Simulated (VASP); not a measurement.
# TaTc (F-43m) in VASP: a series of runs

The runs below take TaTc through single point, relaxation of cell and atoms, with PBEsol.

All numbers are computed with VASP 6.6.1; they aren't measurements. Logs are shortened: lines on timing, memory, paths and dates and some standing lists are left out, and cuts for length are marked.

## 1. The cell of the first run

Symmetry: F-43m, No. 216, cubic system. Conventional cell: a = 5.671 Å, b = 5.671 Å, c = 5.671 Å, α = 90.00°, β = 90.00°, γ = 90.00°. Ta (site symmetry -43m) has 4 Tc at 2.46 Å within 3.2 Å. Tc (site symmetry -43m) has 4 Ta at 2.46 Å within 3.2 Å.

## 2. Single point, PBEsol

Contents of INCAR:

```
  PREC = Accurate
  ENCUT = 500
  EDIFF = 1E-6
  ISMEAR = 1
  SIGMA = 0.1
  LREAL = False
  LASPH = True
  NELM = 120
  ALGO = Normal
  ISIF = 2
  LWAVE = False
  LCHARG = False
  GGA = PS
  NBANDS = 19
  GGA_COMPAT = False
```

Contents of KPOINTS:

```
regular mesh
0
Gamma
  13 13 13
```

Contents of POSCAR:

```
TaTc
1.0
    0.0000000000      2.8354206007      2.8354206007
    2.8354206007      0.0000000000      2.8354206007
    2.8354206007      2.8354206007      0.0000000000
Ta Tc
1 1
Direct
    0.0000000000      0.0000000000      0.0000000000
    0.2500000000      0.2500000000      0.2500000000
```

Potentials or basis: VASP PAW PBE potentials, release 64 (Ta_pv, Tc_pv).

Started as:

```sh
$ cat potpaw_PBE.64/Ta_pv/POTCAR potpaw_PBE.64/Tc_pv/POTCAR > POTCAR
$ mpirun -np 1 vasp_std > vasp.out
```

OUTCAR:

```text
PREC = Accurate
   ENCUT = 500
   EDIFF = 1E-6
   ISMEAR = 1
   LREAL = False
   LASPH = True
   NELM = 120
   ISIF = 2
   GGA = PS

 ion  position               nearest neighbor table
   1  0.000  0.000  0.000-   2 2.46   2 2.46   2 2.46   2 2.46
   2  0.250  0.250  0.250-   1 2.46   1 2.46   1 2.46   1 2.46

  LATTYP: Found a face centered cubic cell.
 ALAT       =     5.6708412014

  Lattice vectors:

 A1 = (   0.0000000000,   2.8354206007,   2.8354206007)
 A2 = (   2.8354206007,   0.0000000000,   2.8354206007)
 A3 = (   2.8354206007,   2.8354206007,   0.0000000000)

Analysis of symmetry for initial positions (statically):
=====================================================================
 Subroutine PRICEL returns:
 Original cell was already a primitive cell.

 Routine SETGRP: Setting up the symmetry group for a
 face centered cubic supercell.

 Subroutine GETGRP returns: Found 24 space group operations
 (whereof 24 operations were pure point group operations)
 out of a pool of 48 trial point group operations.

The static configuration has the point symmetry T_d .

Analysis of symmetry for dynamics (positions and initial velocities):
=====================================================================
 Subroutine PRICEL returns:
 Original cell was already a primitive cell.

 Routine SETGRP: Setting up the symmetry group for a
 face centered cubic supercell.

 Subroutine GETGRP returns: Found 24 space group operations
 (whereof 24 operations were pure point group operations)
 out of a pool of 48 trial point group operations.

The dynamic configuration has the point symmetry T_d .

 Subroutine INISYM returns: Found 24 space group operations
 (whereof 24 operations are pure point group operations),
 and found     1 'primitive' translations

----------------------------------------------------------------------------------------

                                     Primitive cell

  volume of cell :      45.5914

  direct lattice vectors                    reciprocal lattice vectors
     0.000000000  2.835420601  2.835420601    -0.176340681  0.176340681  0.176340681
     2.835420601  0.000000000  2.835420601     0.176340681 -0.176340681  0.176340681
     2.835420601  2.835420601  0.000000000     0.176340681  0.176340681 -0.176340681

  length of vectors
     4.009890269  4.009890269  4.009890269     0.305431019  0.305431019  0.305431019

  position of ions in fractional coordinates (direct lattice)
     0.000000000  0.000000000  0.000000000
     0.250000000  0.250000000  0.250000000

  ion indices of the primitive-cell ions
   primitive index   ion index
                 1           1
                 2           2

----------------------------------------------------------------------------------------

 KPOINTS: regular mesh

Automatic generation of k-mesh.
 Grid dimensions read from file:
 generate k-points for:   13   13   13

 Generating k-lattice:

  Cartesian coordinates                     Fractional coordinates (reciprocal lattice)
    -0.013564668  0.013564668  0.013564668     0.076923077  0.000000000  0.000000000
     0.013564668 -0.013564668  0.013564668     0.000000000  0.076923077  0.000000000
     0.013564668  0.013564668 -0.013564668     0.000000000  0.000000000  0.076923077

  Length of vectors
     0.023494694  0.023494694  0.023494694

  Shift w.r.t. Gamma in fractional coordinates (k-lattice)
     0.000000000  0.000000000  0.000000000

 Subroutine IBZKPT returns following result:
 ===========================================

 Found     84 irreducible k-points:

 Following reciprocal coordinates:
            Coordinates               Weight
  0.000000  0.000000  0.000000      1.000000
  0.076923  0.000000  0.000000      8.000000
  0.153846  0.000000  0.000000      8.000000
  0.230769  0.000000  0.000000      8.000000
  0.307692  0.000000  0.000000      8.000000
  0.384615  0.000000  0.000000      8.000000
[... 16 lines left out ...]
  0.384615  0.153846  0.000000     24.000000
  0.461538  0.153846  0.000000     24.000000
 [... further k-points ...]
   k-points           NKPTS =     84   k-points in BZ     NKDIM =     84   number of bands    NBANDS=     19
   number of dos      NEDOS =    301   number of ions     NIONS =      2
   total plane-waves  NPLWV =  27000
   dimension x,y,z NGX =    30 NGY =   30 NGZ =   30
   dimension x,y,z NGXF=    60 NGYF=   60 NGZF=   60
   ions per type =               1   1
   NGX,Y,Z   is equivalent  to a cutoff of  12.44, 12.44, 12.44 a.u.
   NGXF,Y,Z  is equivalent  to a cutoff of  24.88, 24.88, 24.88 a.u.
 SYSTEM =  unknown system
   PREC   = accura    normal or accurate (medium, high low for compatibility)
   ISTART =      0    job   : 0-new  1-cont  2-samecut
   ICHARG =      2    charge: 1-file 2-atom 10-const
   ISPIN  =      1    spin polarized calculation?
   LNONCOLLINEAR =      F non collinear calculations
   LSORBIT =      F    spin-orbit coupling
   LASPH  =      T    aspherical Exc in radial PAW
   ENCUT  =  500.0 eV  36.75 Ry    6.06 a.u.   7.31  7.31  7.31*2*pi/ulx,y,z
   NELM   =    120;   NELMIN=  2; NELMDL= -5     # of ELM steps
   EDIFF  = 0.1E-05   stopping-criterion for ELM
   LREAL  =      F    real-space projection
   EDIFFG = 0.1E-04   stopping-criterion for IOM
   NSW    =      0    number of steps for IOM
   IBRION =     -1    ionic relax: 0-MD 1-quasi-New 2-CG
   NFREE  =      0    steps in history (QN), initial steepest desc. (CG)
   ISIF   =      2    stress and relaxation
   ISYM   =      2    0-nonsym 1-usesym 2-fastsym
   POTIM  = 0.5000    time-step for ionic-motion
   TEBEG  =    0.0;   TEEND  =   0.0 temperature during run
   PSTRESS=    0.0 pullay stress
   NELECT =      24.0000    total number of electrons
   NUPDOWN=      -1.0000    fix difference up-down
   EMIN   =  10.00;   EMAX   =-10.00  energy-range for DOS
   EFERMI =   0.00;   METHOD = LEGACY
   ISMEAR =     1;   SIGMA  =   0.10  broadening in eV -4-tet -1-fermi 0-gaus
   EFERMI_NEDOS =   21; number of points for ismear=-14 and -15
   IALGO  =     38    algorithm
   IMIX   =      4    mixing-type and parameters
     AMIX     =   0.40;   BMIX     =  1.00
     AMIX_MAG =   1.60;   BMIX_MAG =  1.00
  volume/ion in A,a.u.               =      22.80       153.83
  Fermi-wavevector in a.u.,A,eV,Ry     =   1.321857  2.497947 23.773535  1.747306
  Thomas-Fermi vector in A             =   2.451580
   LORBIT       =      0    0 simple, 1 ext, 2 COOP (PROOUT), +10 PAW based schemes
   GGA     = PS    functional components
   LHFCALC =     F    Hartree Fock is set to
   AEXX    =    0.0000 exact exchange contribution
   IVDW    =     0    specifies the selected vdW correction
   LEPSILON=     F    determine dielectric tensor
   LRPA    =     F    only Hartree local field effects (RPA)
 non-spin polarized calculation
 Methfessel and Paxton  Order N= 1 SIGMA  =   0.10
  energy-cutoff  :      500.00
  volume of cell :       45.59
 maximum number of plane-waves:      1185
 NGX is ok and might be reduce to    30
   NGX = 15   NGY = 15   NGZ = 15

 number of electron      24.0000001 magnetization

 Free energy of the ion-electron system (eV)
  ---------------------------------------------------
  ext. energy  EPLUGINS =         0.00000000
  ---------------------------------------------------
  free energy    TOTEN  =       -19.95201926 eV

  energy without entropy =      -19.95218114  energy(sigma->0) =      -19.95207322

 E-fermi :   4.7624     XC(G=0): -11.0335

 val. band max:        4.7488436861   @ k =  -0.4615   0.4615   0.0000
 cond. band min:       4.7639941927   @ k =   0.3077   0.0000   0.0000
 fundamental gap:      0.0151505066
 Fermi energy:         4.7623698517

 k-point     1 :       0.0000    0.0000    0.0000
  band No.  band energies     occupation
      1     -32.8857      2.00000
      2     -32.8857      2.00000
      3     -32.8857      2.00000
      4     -29.2006      2.00000
      5     -29.2006      2.00000
      6     -29.2006      2.00000
[... 11 lines left out ...]
     18      15.8924      0.00000
     19      16.8569      0.00000

 k-point     2 :       0.0769    0.0000    0.0000
  band No.  band energies     occupation
      1     -32.8880      2.00000
      2     -32.8880      2.00000
      3     -32.8858      2.00000
      4     -29.2017      2.00000
      5     -29.1978      2.00000
      6     -29.1978      2.00000
[... 11 lines left out ...]
     18      15.4810      0.00000
     19      16.8862      0.00000

 k-point     3 :       0.1538    0.0000    0.0000
  band No.  band energies     occupation
      1     -32.8941      2.00000
      2     -32.8941      2.00000
      3     -32.8856      2.00000
      4     -29.2045      2.00000
      5     -29.1900      2.00000
      6     -29.1900      2.00000
[... 11 lines left out ...]
     18      14.9397      0.00000
     19      16.2011      0.00000

 k-point     4 :       0.2308    0.0000    0.0000
  band No.  band energies     occupation
      1     -32.9025      2.00000
      2     -32.9025      2.00000
      3     -32.8856      2.00000
      4     -29.2082      2.00000
      5     -29.1790      2.00000
      6     -29.1790      2.00000
[... 11 lines left out ...]
     18      13.9589      0.00000
     19      15.0446      0.00000

 k-point     5 :       0.3077    0.0000    0.0000
  band No.  band energies     occupation
      1     -32.9114      2.00000
      2     -32.9114      2.00000
      3     -32.8858      2.00000
      4     -29.2118      2.00000
      5     -29.1674      2.00000
      6     -29.1674      2.00000
[... 11 lines left out ...]
     18      12.2620      0.00000
     19      14.7734      0.00000
[... 334 lines left out ...]
      2     -32.9132      2.00000
      3     -32.8642      2.00000
      4     -29.2338      2.00000
      5     -29.1660      2.00000
      6     -29.1657      2.00000
[... 11 lines left out ...]
     18      14.6972      0.00000
     19      15.1297      0.00000

 k-point    22 :       0.3077    0.1538    0.0000
  band No.  band energies     occupation
      1     -32.9258      2.00000
      2     -32.9224      2.00000
      3     -32.8586      2.00000
      4     -29.2414      2.00000
      5     -29.1538      2.00000
      6     -29.1533      2.00000
[... 11 lines left out ...]
     18      13.2457      0.00000
     19      14.7582      0.00000

 k-point    23 :       0.3846    0.1538    0.0000
  band No.  band energies     occupation
      1     -32.9386      2.00000
      2     -32.9296      2.00000
      3     -32.8539      2.00000
      4     -29.2466      2.00000
      5     -29.1444      2.00000
      6     -29.1407      2.00000
[... 11 lines left out ...]
     18      11.6000      0.00000
     19      14.5468      0.00000

 k-point    24 :       0.4615    0.1538    0.0000
  band No.  band energies     occupation
      1     -32.9495      2.00000
      2     -32.9332      2.00000
      3     -32.8508      2.00000
      4     -29.2493      2.00000
      5     -29.1396      2.00000
      6     -29.1302      2.00000
[... 11 lines left out ...]
     18      10.3129      0.00000
     19      14.1386      0.00000

 [... further k-points ...]

------------------------ aborting loop because EDIFF is reached ----------------------------------------

  FORCE on cell =-STRESS in cart. coord.  units (eV):
  Direction    XX          YY          ZZ          XY          YZ          ZX
  --------------------------------------------------------------------------------------
  -------------------------------------------------------------------------------------
  Total        0.0627941      0.0627941      0.0627941      0.0000000      0.0000000      0.0000000
  in kB        2.2067182      2.2067182      2.2067182      0.0000000      0.0000000      0.0000000
  external PRESSURE =       2.2067182 kB  Pullay stress =       0.0000000 kB

 VOLUME and BASIS-vectors are now :
 -----------------------------------------------------------------------------
  energy-cutoff  :      500.00
  volume of cell :       45.59
      direct lattice vectors                 reciprocal lattice vectors
     0.000000000  2.835420601  2.835420601    -0.176340681  0.176340681  0.176340681
     2.835420601  0.000000000  2.835420601     0.176340681 -0.176340681  0.176340681
     2.835420601  2.835420601  0.000000000     0.176340681  0.176340681 -0.176340681

 POSITION                                       TOTAL-FORCE (eV/Angst)
 -----------------------------------------------------------------------------------
      0.00000      0.00000      0.00000         0.000000      0.000000      0.000000
      1.41771      1.41771      1.41771        -0.000000     -0.000000     -0.000000
 -----------------------------------------------------------------------------------
    total drift:                                0.000000      0.000000      0.000000

  FREE ENERGIE OF THE ION-ELECTRON SYSTEM (eV)
  ---------------------------------------------------
  free  energy   TOTEN  =       -19.9520192600 eV

  energy  without entropy=      -19.9521811433  energy(sigma->0) =      -19.95207322
```

It took 78 s on 1 thread of Intel Xeon Platinum 8259CL at 2.50GHz (Skylake/Cascade Lake), shared host; peak memory 0.22 GiB.

What came out:

```yaml
Free_energy: -19.9520 eV
Pressure: 0.2 GPa
Band_gap_on_the_k_mesh: zero (bands 12 and 13 overlap by 0.12 eV)
```

Caveat: the PAW data sets were made with another functional, which shifts forces and pressure a little; spin-orbit coupling is left out, which moves the levels of the heavy elements.

[end of part 1 of 2]
